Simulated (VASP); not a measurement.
VASP runs on PdIn (CsCl type) share one base input (PBE GGA, plane waves, VASP's PBE PAW potentials (set 64)) and change the settings named in each case.

**INCAR**
```
LASPH = T   ! aspherical one-centre terms
LCHARG = F
ISMEAR = 1
PREC = Accurate
ENCUT = 400
EDIFF = 1E-6
SIGMA = 0.1   ! width (eV)
ISIF = 2
NELM = 100   ! most electronic steps
LMAXMIX = 4   ! l cut-off of mixed one-centre charges
LWAVE = F
LREAL = F   ! projection in real space or not
GGA = PE   ! PBE
SYSTEM = PdIn
ALGO = Normal
```

### KPOINTS
```
Automatic
0
gamma
10 10 10
```

POSCAR:
```
PdIn
1
    3.2500000000     0.0000000000     0.0000000000
    0.0000000000     3.2500000000     0.0000000000
    0.0000000000     0.0000000000     3.2500000000
In Pd
1 1
Direct
  0.5000000000   0.5000000000   0.5000000000
  0.0000000000   0.0000000000   0.0000000000
```

POTCAR, in this order: In_d Pd (PBE.64 set). Program: vasp_std.

| change | E(σ→0) (eV/atom) | −TS (eV) |
|---|---|---|
| base run | -4.3543 | -0.0015 |
| ISMEAR = 0, NELECT = 22.5, SIGMA = 0.05 | -6.9784 | -0.0018 |
| ISMEAR = 0, NELECT = 22.9, SIGMA = 0.05 | -4.8998 | -0.0008 |
| ISMEAR = 0, NELECT = 22.98, SIGMA = 0.05 | -4.4638 | -0.0019 |
| ISMEAR = 0, NELECT = 23.02, SIGMA = 0.05 | ___ | -0.0021 |
| ISMEAR = 0, NELECT = 23.1, SIGMA = 0.05 | -3.8047 | -0.0013 |
| ISMEAR = 0, NELECT = 23.5, SIGMA = 0.05 | -1.5479 | -0.0008 |

Problem. One energy is withheld; estimate it from the neighbouring electron counts.

Solution. 
- ISMEAR = 0, NELECT = 23.02, SIGMA = 0.05, E(σ→0) (eV/atom): -4.2445

Charged cells carry a uniform compensating background. Their total energies depend on the zero of the potential, so they don't rank the stability of different electron counts. The uneven changes in −TS come largely from the finite k-mesh at this narrow smearing. Unless said otherwise, spin-orbit coupling is left out, though it shifts the bands of the heavy elements here.

Left out are runs that ran out of time, are held back, or changed the cell or the kind of run, fixed moments of cells without a moment, rows past the twelfth, gaps on odd meshes, pressures of charged cells and columns that move by less than the noise.

The compound is PdIn in the CsCl type structure. The cell was not relaxed at this level. The electron count is odd and the run is not spin-polarised, which forces a metal.
